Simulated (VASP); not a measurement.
VASP runs on MoSe (space group P6/mmm) share one base input (PBE GGA, plane waves, VASP's PBE PAW potentials (set 64)) and change the settings named in each case.

**POSCAR**
```
MoSe
1
    5.4469660000     0.0000000000     0.0000000000
   -2.7234830000     4.7172110000     0.0000000000
    0.0000000000     0.0000000000     4.3952340000
Mo Se
3 3
Direct
  0.5000000000   0.0000000000   0.0000000000
  0.5000000000   0.5000000000   0.0000000000
  0.0000000000   0.5000000000   0.0000000000
  0.0000000000   0.0000000000   0.0000000000
  0.3333330000   0.6666670000   0.5000000000
  0.6666670000   0.3333330000   0.5000000000
```

File KPOINTS:
```
Automatic mesh
0
gamma
 3 3 3
```

### INCAR
```
ALGO = Normal
EDIFF = 1E-6
ENCUT = 300
GGA = PE
ISIF = 2
ISMEAR = -1
LASPH = T
LCHARG = F
LMAXMIX = 4
LREAL = F
LWAVE = F
NELM = 100
PREC = Accurate
SIGMA = 0.1
SYSTEM = MoSe
```

POTCAR, in this order: Mo_sv Se (PBE.64 set). Program: vasp_std.

```json
[
 {"change": "base run", "E(σ→0) (eV/atom)": "-6.9252", "pressure (GPa)": "1.64", "−TS (eV)": "-0.2545"},
 {"change": "GGA = PS", "E(σ→0) (eV/atom)": "-7.5639", "pressure (GPa)": "-3.76", "−TS (eV)": "-0.2554"},
 {"change": "GGA_COMPAT = .FALSE., LNONCOLLINEAR = .TRUE., LSORBIT = .TRUE., MAGMOM = 0.0 0.0 0.0 0.0 0.0 0.0 0.0 0.0 0.0 0.0 0.0 0.0 0.0 0.0 0.0 0.0 0.0 0.0, program vasp_ncl", "E(σ→0) (eV/atom)": "-6.9868", "pressure (GPa)": "1.75", "−TS (eV)": "-0.2564"},
 {"change": "KPOINTS 4×4×4 Γ-centred mesh", "E(σ→0) (eV/atom)": "-6.9585", "pressure (GPa)": "?", "−TS (eV)": "?"},
 {"change": "LDAU = .TRUE., LDAUJ = 0 0, LDAUL = 2 -1, LDAUTYPE = 2, LDAUU = 1.0 0", "E(σ→0) (eV/atom)": "-6.3294", "pressure (GPa)": "?", "−TS (eV)": "?"}
]
```

Task: What belongs in the gaps?

Result: 
- KPOINTS 4×4×4 Γ-centred mesh, pressure (GPa): 1.66
- KPOINTS 4×4×4 Γ-centred mesh, −TS (eV): -0.2277
- LDAU = .TRUE., LDAUJ = 0 0, LDAUL = 2 -1, LDAUTYPE = 2, LDAUU = 1.0 0, pressure (GPa): 2.22
- LDAU = .TRUE., LDAUJ = 0 0, LDAUL = 2 -1, LDAUTYPE = 2, LDAUU = 1.0 0, −TS (eV): -0.2528

Energies of different potentials or functionals have different zeros.  At 300 eV the pressure can carry a Pulay error. The 3×3×3 mesh is not converged for −TS: going to 4×4×4 moves it far more than U, PBEsol or spin–orbit coupling does, so those small shifts may change on a denser mesh.

Left out are runs that ran out of time, are held back, or changed the cell or the kind of run, fixed moments of cells without a moment, rows past the twelfth, gaps on odd meshes, pressures of charged cells and columns that move by less than the noise.

The structure was generated: MoSe was put into an ordered model structure, which need not be its known phase. The cell was not relaxed at this level.
